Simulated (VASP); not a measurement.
# LiLaO2 (P-4m2) in VASP: single point with PBE

Aim: the single point of LiLaO2 with PBE.

Program: VASP 6.6.1. These are calculated values, not measurements. Logs are shortened: lines on timing, memory, paths and dates and some standing lists are left out, and cuts for length are marked.

**1. The crystal as given**

Symmetry: P-4m2, No. 115, tetragonal system. The conventional cell has a = 3.986 Å, b = 3.986 Å, c = 3.518 Å, α = 90.00°, β = 90.00°, γ = 90.00°. Li (site symmetry -4m2) is surrounded by 4 O at 2.06 Å. La (site symmetry -4m2) has 4 O at 2.35 Å as nearest neighbours. O (site symmetry 2mm) has 2 Li at 2.06 Å and 2 La at 2.35 Å as nearest neighbours.

The cell was built by a generator and needn't be a form met in nature.

**2. Single point, PBE**

INCAR reads:

```
PREC     = Accurate       # precision mode
ENCUT    = 520            # plane-wave cutoff, eV
EDIFF    = 1E-6           # SCF threshold, eV
ISMEAR   = 0              # smearing method
SIGMA    = 0.01           # smearing width, eV
LREAL    = F              # projectors in reciprocal space
LASPH    = T              # aspherical terms in the spheres
NELM     = 60             # most SCF steps
ALGO     = Normal         # electronic algorithm
ISIF     = 2              # what is computed and relaxed
LWAVE    = F              # write WAVECAR
LCHARG   = F              # write CHGCAR
GGA      = PE             # functional
NBANDS   = 21             # bands
```

KPOINTS reads:

```
Automatic mesh
0
Gamma
  6 6 6
```

POSCAR reads:

```
LiLaO2
1.0
    3.9863035380      0.0000000000      0.0000000000
    0.0000000000      3.9863035380      0.0000000000
    0.0000000000      0.0000000000      3.5183863650
Li La O
1 1 2
Direct
    0.0000000000      0.0000000000      0.0000000000
    0.5000000000      0.5000000000      0.5000000000
    0.0000000000      0.5000000000      0.1469940412
    0.5000000000      0.0000000000      0.8530059588
```

Potentials or basis: VASP PAW PBE potentials, release 64 (Li_sv, La, O).

Command:

```sh
$ cat potpaw_PBE.64/Li_sv/POTCAR potpaw_PBE.64/La/POTCAR potpaw_PBE.64/O/POTCAR > POTCAR
$ mpirun -np 1 vasp_std > vasp.out
```

OUTCAR:

```text
PREC = Accurate
   ENCUT = 520
   EDIFF = 1E-6
   ISMEAR = 0
   LREAL = F
   LASPH = T
   NELM = 60
   ISIF = 2
   GGA = PE

 ion  position               nearest neighbor table
   1  0.000  0.000  0.000-   3 2.06   4 2.06   3 2.06   4 2.06
   2  0.500  0.500  0.500-   3 2.35   4 2.35   4 2.35   3 2.35
   3  0.000  0.500  0.147-   1 2.06   1 2.06   2 2.35   2 2.35
   4  0.500  0.000  0.853-   1 2.06   1 2.06   2 2.35   2 2.35

  LATTYP: Found a simple tetragonal cell.
 ALAT       =     3.9863035380
 C/A-ratio  =     0.8826187799

  Lattice vectors:

 A1 = (   3.9863035380,   0.0000000000,   0.0000000000)
 A2 = (   0.0000000000,   3.9863035380,   0.0000000000)
 A3 = (   0.0000000000,   0.0000000000,   3.5183863650)

Analysis of symmetry for initial positions (statically):
=====================================================================
 Subroutine PRICEL returns:
 Original cell was already a primitive cell.

 Routine SETGRP: Setting up the symmetry group for a
 simple tetragonal supercell.

 Subroutine GETGRP returns: Found  8 space group operations
 (whereof  8 operations were pure point group operations)
 out of a pool of 16 trial point group operations.

The static configuration has the point symmetry D_2d.

Analysis of symmetry for dynamics (positions and initial velocities):
=====================================================================
 Subroutine PRICEL returns:
 Original cell was already a primitive cell.

 Routine SETGRP: Setting up the symmetry group for a
 simple tetragonal supercell.

 Subroutine GETGRP returns: Found  8 space group operations
 (whereof  8 operations were pure point group operations)
 out of a pool of 16 trial point group operations.

The dynamic configuration has the point symmetry D_2d.

 Subroutine INISYM returns: Found  8 space group operations
 (whereof  8 operations are pure point group operations),
 and found     1 'primitive' translations

----------------------------------------------------------------------------------------

                                     Primitive cell

  volume of cell :      55.9093

  direct lattice vectors                    reciprocal lattice vectors
     3.986303538  0.000000000  0.000000000     0.250858970  0.000000000  0.000000000
     0.000000000  3.986303538  0.000000000     0.000000000  0.250858970  0.000000000
     0.000000000  0.000000000  3.518386365     0.000000000  0.000000000  0.284221201

  length of vectors
     3.986303538  3.986303538  3.518386365     0.250858970  0.250858970  0.284221201

  position of ions in fractional coordinates (direct lattice)
     0.000000000  0.000000000  0.000000000
     0.500000000  0.500000000  0.500000000
     0.000000000  0.500000000  0.146994041
     0.500000000  0.000000000  0.853005959

  ion indices of the primitive-cell ions
   primitive index   ion index
                 1           1
                 2           2
                 3           3
                 4           4

----------------------------------------------------------------------------------------

 KPOINTS: Automatic mesh

Automatic generation of k-mesh.
 Grid dimensions read from file:
 generate k-points for:    6    6    6

 Generating k-lattice:

  Cartesian coordinates                     Fractional coordinates (reciprocal lattice)
     0.041809828  0.000000000  0.000000000     0.166666667  0.000000000  0.000000000
     0.000000000  0.041809828  0.000000000     0.000000000  0.166666667  0.000000000
     0.000000000  0.000000000  0.047370200     0.000000000  0.000000000  0.166666667

  Length of vectors
     0.041809828  0.041809828  0.047370200

  Shift w.r.t. Gamma in fractional coordinates (k-lattice)
     0.000000000  0.000000000  0.000000000

 Subroutine IBZKPT returns following result:
 ===========================================

 Found     40 irreducible k-points:

 Following reciprocal coordinates:
            Coordinates               Weight
  0.000000  0.000000  0.000000      1.000000
  0.166667  0.000000  0.000000      4.000000
  0.333333  0.000000  0.000000      4.000000
  0.500000  0.000000  0.000000      2.000000
  0.166667  0.166667  0.000000      4.000000
  0.333333  0.166667  0.000000      8.000000
[... 16 lines left out ...]
  0.333333  0.000000  0.333333      8.000000
  0.500000  0.000000  0.333333      4.000000
 [... further k-points ...]
   k-points           NKPTS =     40   k-points in BZ     NKDIM =     40   number of bands    NBANDS=     21
   number of dos      NEDOS =    301   number of ions     NIONS =      4
   total plane-waves  NPLWV =  25200
   dimension x,y,z NGX =    30 NGY =   30 NGZ =   28
   dimension x,y,z NGXF=    60 NGYF=   60 NGZF=   56
   ions per type =               1   1   2
   NGX,Y,Z   is equivalent  to a cutoff of  12.51, 12.51, 13.23 a.u.
   NGXF,Y,Z  is equivalent  to a cutoff of  25.02, 25.02, 26.46 a.u.
 SYSTEM =  unknown system
   PREC   = accura    normal or accurate (medium, high low for compatibility)
   ISTART =      0    job   : 0-new  1-cont  2-samecut
   ICHARG =      2    charge: 1-file 2-atom 10-const
   ISPIN  =      1    spin polarized calculation?
   LNONCOLLINEAR =      F non collinear calculations
   LSORBIT =      F    spin-orbit coupling
   LASPH  =      T    aspherical Exc in radial PAW
   ENCUT  =  520.0 eV  38.22 Ry    6.18 a.u.   7.41  7.41  6.54*2*pi/ulx,y,z
   NELM   =     60;   NELMIN=  2; NELMDL= -5     # of ELM steps
   EDIFF  = 0.1E-05   stopping-criterion for ELM
   LREAL  =      F    real-space projection
   EDIFFG = 0.1E-04   stopping-criterion for IOM
   NSW    =      0    number of steps for IOM
   IBRION =     -1    ionic relax: 0-MD 1-quasi-New 2-CG
   NFREE  =      0    steps in history (QN), initial steepest desc. (CG)
   ISIF   =      2    stress and relaxation
   ISYM   =      2    0-nonsym 1-usesym 2-fastsym
   POTIM  = 0.5000    time-step for ionic-motion
   TEBEG  =    0.0;   TEEND  =   0.0 temperature during run
   PSTRESS=    0.0 pullay stress
   NELECT =      26.0000    total number of electrons
   NUPDOWN=      -1.0000    fix difference up-down
   EMIN   =  10.00;   EMAX   =-10.00  energy-range for DOS
   EFERMI =   0.00;   METHOD = LEGACY
   ISMEAR =     0;   SIGMA  =   0.01  broadening in eV -4-tet -1-fermi 0-gaus
   EFERMI_NEDOS =   21; number of points for ismear=-14 and -15
   IALGO  =     38    algorithm
   IMIX   =      4    mixing-type and parameters
     AMIX     =   0.40;   BMIX     =  1.00
     AMIX_MAG =   1.60;   BMIX_MAG =  1.00
  volume/ion in A,a.u.               =      13.98        94.32
  Fermi-wavevector in a.u.,A,eV,Ry     =   1.268346  2.396827 21.887726  1.608702
  Thomas-Fermi vector in A             =   2.401446
   LORBIT       =      0    0 simple, 1 ext, 2 COOP (PROOUT), +10 PAW based schemes
   GGA     = PE    functional components
   LHFCALC =     F    Hartree Fock is set to
   AEXX    =    0.0000 exact exchange contribution
   IVDW    =     0    specifies the selected vdW correction
   LEPSILON=     F    determine dielectric tensor
   LRPA    =     F    only Hartree local field effects (RPA)
 non-spin polarized calculation
 Gauss-broadening in eV      SIGMA  =   0.01
  energy-cutoff  :      520.00
  volume of cell :       55.91
 maximum number of plane-waves:      1532
 NGX is ok and might be reduce to    30
   NGX = 15   NGY = 15   NGZ = 13

 number of electron      25.9999983 magnetization

 Free energy of the ion-electron system (eV)
  ---------------------------------------------------
  ext. energy  EPLUGINS =         0.00000000
  ---------------------------------------------------
  free energy    TOTEN  =       -27.80223360 eV

  energy without entropy =      -27.80223360  energy(sigma->0) =      -27.80223360

 E-fermi :   4.5612     XC(G=0): -10.0554

 val. band max:        4.4475542378   @ k =   0.3333   0.3333   0.0000
 cond. band min:       7.7650895268   @ k =   0.0000   0.0000   0.0000
 fundamental gap:      3.3175352890
 Fermi energy:         4.5611763679

 k-point     1 :       0.0000    0.0000    0.0000
  band No.  band energies     occupation
      1     -38.6412      2.00000
      2     -25.2564      2.00000
      3     -11.2991      2.00000
      4     -10.9745      2.00000
      5      -9.0247      2.00000
      6      -9.0247      2.00000
[... 13 lines left out ...]
     20      10.0507      0.00000
     21      10.0507      0.00000

 k-point     2 :       0.1667    0.0000    0.0000
  band No.  band energies     occupation
      1     -38.6410      2.00000
      2     -25.2408      2.00000
      3     -11.5721      2.00000
      4     -11.1168      2.00000
      5      -9.0076      2.00000
      6      -8.6688      2.00000
[... 13 lines left out ...]
     20      10.0616      0.00000
     21      10.0932      0.00000

 k-point     3 :       0.3333    0.0000    0.0000
  band No.  band energies     occupation
      1     -38.6407      2.00000
      2     -25.2094      2.00000
      3     -12.1249      2.00000
      4     -11.1561      2.00000
      5      -8.9731      2.00000
      6      -8.2590      2.00000
[... 13 lines left out ...]
     20      10.0681      0.00000
     21      10.2025      0.00000

 k-point     4 :       0.5000    0.0000    0.0000
  band No.  band energies     occupation
      1     -38.6404      2.00000
      2     -25.1935      2.00000
      3     -12.3569      2.00000
      4     -11.1630      2.00000
      5      -8.9556      2.00000
      6      -8.1315      2.00000
[... 13 lines left out ...]
     20      10.0730      0.00000
     21      10.2603      0.00000

 k-point     5 :       0.1667    0.1667    0.0000
  band No.  band energies     occupation
      1     -38.6408      2.00000
      2     -25.2252      2.00000
      3     -11.6266      2.00000
      4     -11.4625      2.00000
      5      -8.8453      2.00000
      6      -8.4391      2.00000
[... 13 lines left out ...]
     20      10.0919      0.00000
     21      10.1402      0.00000
[... 382 lines left out ...]
     20      10.0919      0.00000
     21      10.9250      0.00000

 k-point    22 :       0.1667    0.0000    0.3333
  band No.  band energies     occupation
      1     -38.6401      2.00000
      2     -25.1244      2.00000
      3     -12.2179      2.00000
      4     -10.8620      2.00000
      5      -8.8317      2.00000
      6      -8.7566      2.00000
[... 13 lines left out ...]
     20      10.0944      0.00000
     21      11.0031      0.00000

 k-point    23 :       0.3333    0.0000    0.3333
  band No.  band energies     occupation
      1     -38.6397      2.00000
      2     -25.0962      2.00000
      3     -12.1115      2.00000
      4     -11.3935      2.00000
      5      -8.8040      2.00000
      6      -8.5402      2.00000
[... 13 lines left out ...]
     20      10.1064      0.00000
     21      10.9081      0.00000

 k-point    24 :       0.5000    0.0000    0.3333
  band No.  band energies     occupation
      1     -38.6395      2.00000
      2     -25.0820      2.00000
      3     -12.0070      2.00000
      4     -11.6777      2.00000
      5      -8.7900      2.00000
      6      -8.3568      2.00000
[... 13 lines left out ...]
     20      10.1765      0.00000
     21      10.8050      0.00000

 [... further k-points ...]
[... 5 lines left out ...]
  --------------------------------------------------------------------------------------
  -------------------------------------------------------------------------------------
  Total       -0.1252425     -0.1252425     -0.1089964      0.0000000      0.0000000      0.0000000
  in kB       -3.5890377     -3.5890377     -3.1234771      0.0000000      0.0000000      0.0000000
  external PRESSURE =      -3.4338508 kB  Pullay stress =       0.0000000 kB

 VOLUME and BASIS-vectors are now :
 -----------------------------------------------------------------------------
  energy-cutoff  :      520.00
  volume of cell :       55.91
      direct lattice vectors                 reciprocal lattice vectors
     3.986303538  0.000000000  0.000000000     0.250858970  0.000000000  0.000000000
     0.000000000  3.986303538  0.000000000     0.000000000  0.250858970  0.000000000
     0.000000000  0.000000000  3.518386365     0.000000000  0.000000000  0.284221201

 POSITION                                       TOTAL-FORCE (eV/Angst)
 -----------------------------------------------------------------------------------
      0.00000      0.00000      0.00000         0.000000     -0.000000      0.000000
      1.99315      1.99315      1.75919         0.000000      0.000000      0.000000
      0.00000      1.99315      0.51718         0.000000     -0.000000      0.012203
      1.99315      0.00000      3.00120        -0.000000     -0.000000     -0.012203
 -----------------------------------------------------------------------------------
    total drift:                                0.000000     -0.000000      0.000000

  FREE ENERGIE OF THE ION-ELECTRON SYSTEM (eV)
  ---------------------------------------------------
  free  energy   TOTEN  =       -27.8022336003 eV

  energy  without entropy=      -27.8022336003  energy(sigma->0) =      -27.80223360
```

It took 21 s on 1 thread of Intel Xeon 6975P-C (Granite Rapids), shared host; peak memory 0.21 GiB.

Results:

```yaml
Free_energy: -27.8022 eV
Largest_force: 0.012 eV/Å
Band_gap_on_the_k_mesh: 3.32 eV, indirect (least direct gap 3.77 eV)
```

Forces in eV/Å, atoms in the order of the input:
```
Li   0.000  0.000  0.000
La   0.000  0.000  0.000
O    0.000  0.000  0.012
O    0.000  0.000 -0.012
```

Caveat: the cutoff is under 1.25 times the usual one of these potentials, so pressure, stress and relaxed cells hold a basis-set (Pulay) error; spin-orbit coupling is left out, which moves the levels of the heavy elements.
